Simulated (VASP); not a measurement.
```
Te
1.0
    2.27460    -3.93972     0.00000
    2.27460     3.93972     0.00000
    0.00000     0.00000     6.04860
Te
3
Direct
  0.02003   0.29572   0.66667
  0.73700   0.73700   0.00000
  0.26300   0.00000   0.33333
```

Computed with PBE GGA, VASP's PBE PAW potentials (set 64) (plane waves; VASP). Run with 400 eV cut-off, 4×4×3 Γ-centred mesh, Gaussian smearing of 0.050 eV, potentials Te.

Task: The ions, cell shape and volume are relaxed. Which structure does the run end with?

Result: 
```
Te
1.0
    2.28701    -3.96109    -0.00029
    2.28630     3.96064    -0.00027
   -0.00004    -0.00050     5.90072
Te
3
Cartesian
  0.64777   1.06855   3.93388
  3.39866   0.01581   5.90011
  0.64745  -1.03556   1.96687
```
Space group P3_121 (152), at a tolerance of 0.03 Å.

Task: How do energy and volume change from the first to the last step?

Result: The energy (σ→0) changes by -11.0 meV/atom and the volume by -1.4 %, in 36 ionic steps.

```json
[
 {"step": "1", "E(σ→0) (eV)": "-9.3720", "max force (eV/Å)": "0.327", "pressure (GPa)": "-1.35", "volume (Å³)": "108.41"},
 {"step": "2", "E(σ→0) (eV)": "-9.3907", "max force (eV/Å)": "0.182", "pressure (GPa)": "0.87", "volume (Å³)": "103.69"},
 {"step": "3", "E(σ→0) (eV)": "-9.3944", "max force (eV/Å)": "0.164", "pressure (GPa)": "0.18", "volume (Å³)": "105.01"},
 {"step": "4", "E(σ→0) (eV)": "-9.3973", "max force (eV/Å)": "0.132", "pressure (GPa)": "0.10", "volume (Å³)": "105.32"},
 {"step": "5", "E(σ→0) (eV)": "-9.3999", "max force (eV/Å)": "0.085", "pressure (GPa)": "-0.06", "volume (Å³)": "105.99"},
 {"step": "6", "E(σ→0) (eV)": "-9.4016", "max force (eV/Å)": "0.063", "pressure (GPa)": "-0.06", "volume (Å³)": "106.10"},
 {"step": "7", "E(σ→0) (eV)": "-9.4040", "max force (eV/Å)": "0.044", "pressure (GPa)": "-0.04", "volume (Å³)": "106.43"},
 {"step": "8", "E(σ→0) (eV)": "-9.4040", "max force (eV/Å)": "0.044", "pressure (GPa)": "-0.04", "volume (Å³)": "106.45"},
 {"step": "9", "E(σ→0) (eV)": "-9.4042", "max force (eV/Å)": "0.035", "pressure (GPa)": "0.01", "volume (Å³)": "106.39"},
 {"step": "10", "E(σ→0) (eV)": "-9.4043", "max force (eV/Å)": "0.021", "pressure (GPa)": "0.08", "volume (Å³)": "106.29"},
 {"step": "11", "E(σ→0) (eV)": "-9.4043", "max force (eV/Å)": "0.022", "pressure (GPa)": "0.24", "volume (Å³)": "106.08"},
 {"step": "12", "E(σ→0) (eV)": "-9.4044", "max force (eV/Å)": "0.013", "pressure (GPa)": "0.14", "volume (Å³)": "106.21"},
 {"step": "13", "E(σ→0) (eV)": "-9.4045", "max force (eV/Å)": "0.010", "pressure (GPa)": "0.13", "volume (Å³)": "106.28"},
 {"step": "14", "E(σ→0) (eV)": "-9.4048", "max force (eV/Å)": "0.009", "pressure (GPa)": "0.07", "volume (Å³)": "106.49"},
 {"step": "15", "E(σ→0) (eV)": "-9.4049", "max force (eV/Å)": "0.031", "pressure (GPa)": "-0.03", "volume (Å³)": "106.92"},
 {"step": "16", "E(σ→0) (eV)": "-9.4049", "max force (eV/Å)": "0.025", "pressure (GPa)": "0.00", "volume (Å³)": "106.80"},
 {"step": "17", "E(σ→0) (eV)": "-9.4050", "max force (eV/Å)": "0.020", "pressure (GPa)": "0.00", "volume (Å³)": "106.82"},
 {"step": "18", "E(σ→0) (eV)": "-9.4050", "max force (eV/Å)": "0.015", "pressure (GPa)": "0.00", "volume (Å³)": "106.85"},
 {"step": "19", "E(σ→0) (eV)": "-9.4050", "max force (eV/Å)": "0.013", "pressure (GPa)": "0.00", "volume (Å³)": "106.86"},
 {"step": "20", "E(σ→0) (eV)": "-9.4051", "max force (eV/Å)": "0.008", "pressure (GPa)": "0.01", "volume (Å³)": "106.89"},
 {"step": "21", "E(σ→0) (eV)": "-9.4051", "max force (eV/Å)": "0.013", "pressure (GPa)": "0.04", "volume (Å³)": "106.94"},
 {"step": "22", "E(σ→0) (eV)": "-9.4051", "max force (eV/Å)": "0.009", "pressure (GPa)": "0.02", "volume (Å³)": "106.91"},
 {"step": "23", "E(σ→0) (eV)": "-9.4051", "max force (eV/Å)": "0.002", "pressure (GPa)": "-0.02", "volume (Å³)": "106.99"},
 {"step": "24", "E(σ→0) (eV)": "-9.4051", "max force (eV/Å)": "0.004", "pressure (GPa)": "0.00", "volume (Å³)": "106.96"},
 {"step": "25", "E(σ→0) (eV)": "-9.4051", "max force (eV/Å)": "0.004", "pressure (GPa)": "0.00", "volume (Å³)": "106.96"}
]
```

The compound is Te in the trig structure. In the starting cell atoms are displaced from their ideal sites. This run relaxes it.
